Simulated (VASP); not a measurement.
# MoN2 (R3m) in VASP: a series of runs

The runs below take MoN2 through relaxation of shape and atoms at fixed volume, with PBE+D3(BJ).

Program: VASP 6.6.1. These are calculated values, not measurements. Logs are shortened: lines on timing, memory, paths and dates and some standing lists are left out, and cuts for length are marked.

## Step 1: The undisturbed crystal

The structure is trigonal, space group R3m (No. 160). Conventional cell: a = 2.854 Å, b = 2.854 Å, c = 15.938 Å, α = 90.00°, β = 90.00°, γ = 120.00°. Around Mo (site symmetry 3m) lie 6 N at 1.98 to 2.04 Å. N (site symmetry 3m) is surrounded by 3 Mo at 2.04 Å and 1 N at 2.30 Å. Around N (site symmetry 3m) lie 3 Mo at 1.98 Å.

The cell was built by a generator and isn't the measured one.

## Step 2: Relaxation of shape and atoms at fixed volume, PBE+D3(BJ) (a relaxed cell with its volume scaled by 0.94)

The input, INCAR:

```
  ALGO = Fast
  EDIFF = 1E-7
  EDIFFG = -0.002
  ENCUT = 520
  GGA = PE
  IBRION = 2
  ISIF = 4
  ISMEAR = 0
  IVDW = 12
  LASPH = T
  LCHARG = F
  LREAL = F
  LWAVE = F
  NELM = 80
  NSW = 80
  PREC = Accurate
  SIGMA = 0.02
```

The input, KPOINTS:

```
k-points
0
Gamma
  3 3 3
```

The input, POSCAR:

```
MoN2                                    
1.0
    1.5134695029      0.8738020214      3.6991886276
   -1.5134695029      0.8738020214      3.6991886276
   -0.0000000000     -1.7476040505      3.6991886271
  Mo              N             
     1     2
Direct
     0.0102158428217299    0.0102158428217299    0.0102158428207706
     0.2358763156770693    0.2358763156770693    0.2358763156776875
     0.4139078415012044    0.4139078415012044    0.4139078415015455
```

Potentials or basis: VASP PAW PBE potentials, release 64 (Mo_sv, N).

Run with:

```
$ cat potpaw_PBE.64/Mo_sv/POTCAR potpaw_PBE.64/N/POTCAR > POTCAR
$ mpirun -np 1 vasp_std > vasp.out
```

OUTCAR:

```text
EDIFF = 1E-7
   EDIFFG = -0.002
   ENCUT = 520
   GGA = PE
   IBRION = 2
   ISIF = 4
   ISMEAR = 0
   IVDW = 12
   LASPH = T
   LREAL = F
   NELM = 80
   NSW = 80
   PREC = Accurate
 IVDW          = 12

 ion  position               nearest neighbor table
   1  0.010  0.010  0.010-   3 1.91   3 1.91   3 1.91   2 2.12   2 2.12   2 2.12   2 2.50
   2  0.236  0.236  0.236-   1 2.12   1 2.12   1 2.12   1 2.50
   3  0.414  0.414  0.414-   1 1.91   1 1.91   1 1.91

  LATTYP: Found a trigonal (rhomboedric) cell.
 ALAT       =     4.0912243169
 COS(alpha) =     0.7263025449

  Lattice vectors:

 A1 = (   1.5134695029,   0.8738020214,   3.6991886276)
 A2 = (  -1.5134695029,   0.8738020214,   3.6991886276)
 A3 = (   0.0000000000,  -1.7476040505,   3.6991886271)

Analysis of symmetry for initial positions (statically):
=====================================================================
 Subroutine PRICEL returns:
 Original cell was already a primitive cell.

 Routine SETGRP: Setting up the symmetry group for a
 trigonal (rhombohedral) supercell.

 Subroutine GETGRP returns: Found  6 space group operations
 (whereof  6 operations were pure point group operations)
 out of a pool of 12 trial point group operations.

The static configuration has the point symmetry C_3v.

Analysis of symmetry for dynamics (positions and initial velocities):
=====================================================================
 Subroutine PRICEL returns:
 Original cell was already a primitive cell.

 Routine SETGRP: Setting up the symmetry group for a
 trigonal (rhombohedral) supercell.

 Subroutine GETGRP returns: Found  6 space group operations
 (whereof  6 operations were pure point group operations)
 out of a pool of 12 trial point group operations.

The dynamic configuration has the point symmetry C_3v.

 Subroutine INISYM returns: Found  6 space group operations
 (whereof  6 operations are pure point group operations),
 and found     1 'primitive' translations

----------------------------------------------------------------------------------------

                                     Primitive cell

  volume of cell :      29.3525

  direct lattice vectors                    reciprocal lattice vectors
     1.513469503  0.873802021  3.699188628     0.330366749  0.190737332  0.090109850
    -1.513469503  0.873802021  3.699188628    -0.330366749  0.190737332  0.090109850
     0.000000000 -1.747604050  3.699188627     0.000000000 -0.381474664  0.090109850

  length of vectors
     4.091224317  4.091224317  4.091224318     0.391972836  0.391972836  0.391972836

  position of ions in fractional coordinates (direct lattice)
     0.010215843  0.010215843  0.010215843
     0.235876316  0.235876316  0.235876316
     0.413907842  0.413907842  0.413907842

  ion indices of the primitive-cell ions
   primitive index   ion index
                 1           1
                 2           2
                 3           3

----------------------------------------------------------------------------------------

 KPOINTS: k-points

Automatic generation of k-mesh.
 Grid dimensions read from file:
 generate k-points for:    3    3    3

 Generating k-lattice:

  Cartesian coordinates                     Fractional coordinates (reciprocal lattice)
     0.110122250  0.063579111  0.030036617     0.333333333 -0.000000000 -0.000000000
    -0.110122250  0.063579111  0.030036617    -0.000000000  0.333333333 -0.000000000
     0.000000000 -0.127158221  0.030036617     0.000000000  0.000000000  0.333333333

  Length of vectors
     0.130657612  0.130657612  0.130657612

  Shift w.r.t. Gamma in fractional coordinates (k-lattice)
     0.000000000  0.000000000  0.000000000

 Subroutine IBZKPT returns following result:
 ===========================================

 Found      6 irreducible k-points:

 Following reciprocal coordinates:
            Coordinates               Weight
  0.000000  0.000000  0.000000      1.000000
  0.333333  0.000000  0.000000      6.000000
  0.333333  0.333333  0.000000      6.000000
 -0.333333  0.333333  0.000000      6.000000
  0.333333  0.333333  0.333333      2.000000
 -0.333333  0.333333  0.333333      6.000000
   k-points           NKPTS =      6   k-points in BZ     NKDIM =      6   number of bands    NBANDS=     16
   number of dos      NEDOS =    301   number of ions     NIONS =      3
   total plane-waves  NPLWV =  27000
   dimension x,y,z NGX =    30 NGY =   30 NGZ =   30
   dimension x,y,z NGXF=    60 NGYF=   60 NGZF=   60
   ions per type =               1   2
   NGX,Y,Z   is equivalent  to a cutoff of  12.19, 12.19, 12.19 a.u.
   NGXF,Y,Z  is equivalent  to a cutoff of  24.38, 24.38, 24.38 a.u.
 SYSTEM =  unknown system
   PREC   = accura    normal or accurate (medium, high low for compatibility)
   ISTART =      0    job   : 0-new  1-cont  2-samecut
   ICHARG =      2    charge: 1-file 2-atom 10-const
   ISPIN  =      1    spin polarized calculation?
   LNONCOLLINEAR =      F non collinear calculations
   LSORBIT =      F    spin-orbit coupling
   LASPH  =      T    aspherical Exc in radial PAW
   ENCUT  =  520.0 eV  38.22 Ry    6.18 a.u.   7.61  7.61  7.61*2*pi/ulx,y,z
   NELM   =     80;   NELMIN=  2; NELMDL= -5     # of ELM steps
   EDIFF  = 0.1E-06   stopping-criterion for ELM
   LREAL  =      F    real-space projection
   EDIFFG = -.2E-02   stopping-criterion for IOM
   NSW    =     80    number of steps for IOM
   IBRION =      2    ionic relax: 0-MD 1-quasi-New 2-CG
   NFREE  =      1    steps in history (QN), initial steepest desc. (CG)
   ISIF   =      4    stress and relaxation
   ISYM   =      2    0-nonsym 1-usesym 2-fastsym
   POTIM  = 0.5000    time-step for ionic-motion
   TEBEG  =    0.0;   TEEND  =   0.0 temperature during run
   PSTRESS=    0.0 pullay stress
   NELECT =      24.0000    total number of electrons
   NUPDOWN=      -1.0000    fix difference up-down
   EMIN   =  10.00;   EMAX   =-10.00  energy-range for DOS
   EFERMI =   0.00;   METHOD = LEGACY
   ISMEAR =     0;   SIGMA  =   0.02  broadening in eV -4-tet -1-fermi 0-gaus
   EFERMI_NEDOS =   21; number of points for ismear=-14 and -15
   IALGO  =     68    algorithm
   IMIX   =      4    mixing-type and parameters
     AMIX     =   0.40;   BMIX     =  1.00
     AMIX_MAG =   1.60;   BMIX_MAG =  1.00
  volume/ion in A,a.u.               =       9.78        66.03
  Fermi-wavevector in a.u.,A,eV,Ry     =   1.530842  2.892872 31.884952  2.343478
  Thomas-Fermi vector in A             =   2.638269
   LORBIT       =      0    0 simple, 1 ext, 2 COOP (PROOUT), +10 PAW based schemes
   GGA     = PE    functional components
   LHFCALC =     F    Hartree Fock is set to
   AEXX    =    0.0000 exact exchange contribution
   IVDW    =    12    specifies the selected vdW correction
   LEPSILON=     F    determine dielectric tensor
   LRPA    =     F    only Hartree local field effects (RPA)
 conjugate gradient relaxation of ions
 non-spin polarized calculation
 RMM-DIIS sequential band-by-band and
 Gauss-broadening in eV      SIGMA  =   0.02
  energy-cutoff  :      520.00
  volume of cell :       29.35
 maximum number of plane-waves:       803
 NGX is ok and might be reduce to    30
   NGX = 15   NGY = 15   NGZ = 15

--------------------------------------- Ionic step        1  -------------------------------------------

 number of electron      24.0000000 magnetization

 Free energy of the ion-electron system (eV)
  ---------------------------------------------------
  ext. energy  EPLUGINS =         0.00000000
  ---------------------------------------------------
  free energy    TOTEN  =       -26.38325087 eV

  energy without entropy =      -26.38168046  energy(sigma->0) =      -26.38246567

------------------------ aborting loop because EDIFF is reached ----------------------------------------

 Edisp (eV)   -0.98289

 E8    (eV) :    -0.3830

  FORCE on cell =-STRESS in cart. coord.  units (eV):
  Direction    XX          YY          ZZ          XY          YZ          ZX
  --------------------------------------------------------------------------------------
  -------------------------------------------------------------------------------------
  Total       3.99612     3.99612     2.91659     0.00000    -0.00000     0.00000
  in kB     218.12452   218.12452   159.19929     0.00000    -0.00000     0.00000
  external pressure =      198.48 kB  Pullay stress =        0.00 kB
[... 63 lines left out ...]
  energy  without entropy=      -27.3977877568  energy(sigma->0) =      -27.39857296

--------------------------------------- Ionic step        3  -------------------------------------------

 number of electron      24.0000000 magnetization

 E-fermi :   9.9419     XC(G=0): -12.7765

 val. band max:        9.6502053912   @ k =   0.3333   0.3333   0.3333
 cond. band min:       9.9556097146   @ k =   0.3333   0.0000   0.0000
 fundamental gap:      0.3054043234
 Fermi energy:         9.9419283076

 k-point     1 :       0.0000    0.0000    0.0000
  band No.  band energies     occupation
      1     -52.1660      2.00000
      2     -26.2255      2.00000
      3     -26.1000      2.00000
      4     -26.1000      2.00000
      5      -8.0243      2.00000
      6      -2.2284      2.00000
[... 8 lines left out ...]
     15      12.6699      0.00000
     16      15.0170      0.00000
[... 127 lines left out ...]
  FREE ENERGIE OF THE ION-ELECTRON SYSTEM (eV)
  ---------------------------------------------------
  free  energy   TOTEN  =       -27.4015205513 eV

  energy  without entropy=      -27.3999501398  energy(sigma->0) =      -27.40073535

[... ionic steps 4 to 8 ...]

--------------------------------------- Ionic step        9  -------------------------------------------

 number of electron      23.9999998 magnetization

------------------------ aborting loop because EDIFF is reached ----------------------------------------

 Edisp (eV)   -0.98329

 E8    (eV) :    -0.3833
[... 71 lines left out ...]
  energy  without entropy=      -27.4061877342  energy(sigma->0) =      -27.40697294

--------------------------------------- Ionic step       11  -------------------------------------------

 number of electron      23.9999998 magnetization

 Free energy of the ion-electron system (eV)
  ---------------------------------------------------
  ext. energy  EPLUGINS =         0.00000000
  ---------------------------------------------------
  free energy    TOTEN  =       -26.42446457 eV

  energy without entropy =      -26.42289416  energy(sigma->0) =      -26.42367936

 E-fermi :  10.0305     XC(G=0): -12.7796

 val. band max:        9.6488461901   @ k =   0.3333   0.3333   0.3333
 cond. band min:      10.0442176187   @ k =   0.3333   0.0000   0.0000
 fundamental gap:      0.3953714286
 Fermi energy:        10.0305362117

 k-point     1 :       0.0000    0.0000    0.0000
  band No.  band energies     occupation
      1     -52.1547      2.00000
      2     -26.1979      2.00000
      3     -26.1037      2.00000
      4     -26.1037      2.00000
      5      -8.0299      2.00000
      6      -2.2011      2.00000
[... 8 lines left out ...]
     15      12.6622      0.00000
     16      15.0769      0.00000
[... 127 lines left out ...]
  FREE ENERGIE OF THE ION-ELECTRON SYSTEM (eV)
  ---------------------------------------------------
  free  energy   TOTEN  =       -27.4077581783 eV

  energy  without entropy=      -27.4061877668  energy(sigma->0) =      -27.40697297

 reached required accuracy - stopping structural energy minimisation
```

Run time: 27 s. Hardware: 1 thread of AMD EPYC 9R45 (Zen 5), shared host; peak memory 0.15 GiB.

Results:

```
Free energy                : -27.4078 eV
Energy gained by relaxing  : 13.9 meV/atom
Ionic steps                : 11
Pressure after relaxing    : 12.7 GPa
Band gap on the k mesh     : none (metal or under the smearing width)
Dispersion energy per atom : -0.328 eV
```

Step by step:
```
step  energy change (eV)  largest force (eV/Å)  pressure (GPa)  volume (Å³)
   1              0.0000                1.0003           19.85        29.35
   2             -0.0332                0.4842           12.12        29.35
   3             -0.0354                0.3333           13.59        29.35
   4             -0.0415                0.0778           12.66        29.35
   5             -0.0416                0.0341           12.74        29.35
   6             -0.0416                0.0201           12.64        29.35
   7             -0.0416                0.0040           12.68        29.35
   8             -0.0416                0.0040           12.69        29.35
   9             -0.0416                0.0038           12.69        29.35
  10             -0.0416                0.0023           12.65        29.35
  11             -0.0416                0.0015           12.66        29.35
```

Final structure:
```
Mo N
1.0
     1.52748    0.88189    3.63163
    -1.52748    0.88189    3.63163
     0.00000   -1.76379    3.63163
Mo N
1 2
Direct
  0.01034 0.01034 0.01034
  0.23240 0.23240 0.23240
  0.41725 0.41725 0.41725
```

Caveat: the k mesh is coarse (spacing up to 0.82 Å⁻¹), so the values aren't converged; pairwise dispersion overbinds metals, which lowers pressure and volume.

## Step 3: Relaxation of shape and atoms at fixed volume, PBE+D3(BJ) (a relaxed cell with its volume scaled by 1.06)

INCAR is that of step 2.

KPOINTS is that of step 2.

The input, POSCAR:

```
MoN2                                    
1.0
    1.5753111419      0.9095063082      3.8503405915
   -1.5753111419      0.9095063082      3.8503405915
   -0.0000000000     -1.8190126244      3.8503405910
  Mo              N             
     1     2
Direct
     0.0102158428217299    0.0102158428217299    0.0102158428207706
     0.2358763156770693    0.2358763156770693    0.2358763156776875
     0.4139078415012044    0.4139078415012044    0.4139078415015455
```

Potentials or basis: VASP PAW PBE potentials, release 64 (Mo_sv, N).

Run with:

```
$ cat potpaw_PBE.64/Mo_sv/POTCAR potpaw_PBE.64/N/POTCAR > POTCAR
$ mpirun -np 1 vasp_std > vasp.out
```

OUTCAR:

```text
EDIFF = 1E-7
   EDIFFG = -0.002
   ENCUT = 520
   GGA = PE
   IBRION = 2
   ISIF = 4
   ISMEAR = 0
   IVDW = 12
   LASPH = T
   LREAL = F
   NELM = 80
   NSW = 80
   PREC = Accurate
 IVDW          = 12

 ion  position               nearest neighbor table
   1  0.010  0.010  0.010-   3 1.99   3 1.99   3 1.99   2 2.20   2 2.20   2 2.20   2 2.61
   2  0.236  0.236  0.236-   1 2.20   1 2.20   1 2.20   1 2.61
   3  0.414  0.414  0.414-   1 1.99   1 1.99   1 1.99

  LATTYP: Found a trigonal (rhomboedric) cell.
 ALAT       =     4.2583951894
 COS(alpha) =     0.7263025449

  Lattice vectors:

 A1 = (   1.5753111419,   0.9095063082,   3.8503405915)
 A2 = (  -1.5753111419,   0.9095063082,   3.8503405915)
 A3 = (   0.0000000000,  -1.8190126244,   3.8503405910)

Analysis of symmetry for initial positions (statically):
[... 279 lines left out ...]

[... ionic steps 4 to 7 ...]

--------------------------------------- Ionic step        8  -------------------------------------------

 number of electron      24.0000000 magnetization

------------------------ aborting loop because EDIFF is reached ----------------------------------------
[... 77 lines left out ...]
--------------------------------------- Ionic step       10  -------------------------------------------

 number of electron      24.0000000 magnetization

 Free energy of the ion-electron system (eV)
  ---------------------------------------------------
  ext. energy  EPLUGINS =         0.00000000
  ---------------------------------------------------
  free energy    TOTEN  =       -26.56806800 eV

  energy without entropy =      -26.56649759  energy(sigma->0) =      -26.56728279

 E-fermi :   8.1423     XC(G=0): -12.0275

 val. band max:        7.8715102167   @ k =   0.3333   0.3333   0.3333
 cond. band min:       8.1559901263   @ k =   0.3333   0.0000  -0.0000
 fundamental gap:      0.2844799096
 Fermi energy:         8.1423087193

 k-point     1 :       0.0000    0.0000    0.0000
  band No.  band energies     occupation
      1     -53.9040      2.00000
      2     -27.9038      2.00000
      3     -27.8743      2.00000
      4     -27.8743      2.00000
      5      -9.1680      2.00000
      6      -4.0821      2.00000
[... 137 lines left out ...]
  FREE ENERGIE OF THE ION-ELECTRON SYSTEM (eV)
  ---------------------------------------------------
  free  energy   TOTEN  =       -27.4332019094 eV

  energy  without entropy=      -27.4316314979  energy(sigma->0) =      -27.43241670

 reached required accuracy - stopping structural energy minimisation
```

OSZICAR:

```text
N       E                     dE             d eps       ncg     rms          rms(c)
DAV:   1     0.161429867354E+03    0.16143E+03   -0.14438E+04   192   0.150E+03
DAV:   2    -0.277386689421E+02   -0.18917E+03   -0.18798E+03   256   0.389E+02
DAV:   3    -0.328440926284E+02   -0.51054E+01   -0.51018E+01   224   0.695E+01
DAV:   4    -0.329050717558E+02   -0.60979E-01   -0.60958E-01   256   0.634E+00
[... 81 lines left out ...]
   9 F= -.27433202E+02 E0= -.27432417E+02  d E =-.246799E-06
       N       E                     dE             d eps       ncg     rms          rms(c)
DAV:   1    -0.265680679025E+02   -0.11953E-05   -0.58636E-05   192   0.833E-02    0.275E-03
RMM:   2    -0.265680680011E+02   -0.98593E-07   -0.10342E-06   178   0.117E-02    0.168E-03
RMM:   3    -0.265680679967E+02    0.44297E-08   -0.11275E-07   112   0.336E-03
  10 F= -.27433202E+02 E0= -.27432417E+02  d E =-.414540E-06
```

Wall time 29 s (1 thread of AMD EPYC 9R45 (Zen 5), shared host); peak memory 0.15 GiB.

Results:

```yaml
Free_energy: -27.4332 eV
Energy_gained_by_relaxing: 13.8 meV/atom
Ionic_steps: 10
Pressure_after_relaxing: -7.3 GPa
Band_gap_on_the_k_mesh: none (metal or under the smearing width)
Dispersion_energy_per_atom: -0.288 eV
```

The path:
```csv
step,energy change (eV),largest force (eV/Å),pressure (GPa),volume (Å³)
1,0.0000,0.8097,-14.40,33.10
2,-0.0305,0.3852,-9.42,33.10
3,-0.0305,0.3909,-9.38,33.10
4,-0.0409,0.0622,-7.68,33.10
5,-0.0413,0.0556,-7.22,33.10
6,-0.0415,0.0299,-7.30,33.10
7,-0.0415,0.0043,-7.28,33.10
8,-0.0415,0.0044,-7.28,33.10
9,-0.0415,0.0033,-7.31,33.10
10,-0.0415,0.0006,-7.29,33.10
```

Final structure:
```
Mo N
1.0
     1.55650    0.89865    3.94395
    -1.55650    0.89865    3.94395
     0.00000   -1.79730    3.94395
Mo N
1 2
Direct
  0.00949 0.00949 0.00949
  0.24006 0.24006 0.24006
  0.41045 0.41045 0.41045
```

Caveat: the k mesh is coarse (spacing up to 0.79 Å⁻¹), so the values aren't converged; pairwise dispersion overbinds metals, which lowers pressure and volume.
